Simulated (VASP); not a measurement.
A periodic (001) film of ZnS (zinc blende) under uniaxial in-plane strain, normal axis and ions relaxed with PBEsol. Gaps from PBEsol in VASP (PAW), over mesh and path in the film cell's folded zone.

```json
[
 {"strain (%)": "-1", "gap (eV)": "2.059"},
 {"strain (%)": "+1", "gap (eV)": "2.043"}
]
```

**Question.** Take the line through the two rows and predict the gap at +2 %.

**Answer.** The slope is -0.008 eV per cent, which gives 2.051 + (-0.008)(+2) = 2.04 eV. The run gave 2.00 eV, -0.04 eV from the line.

The compound is ZnS in the zinc blende structure.
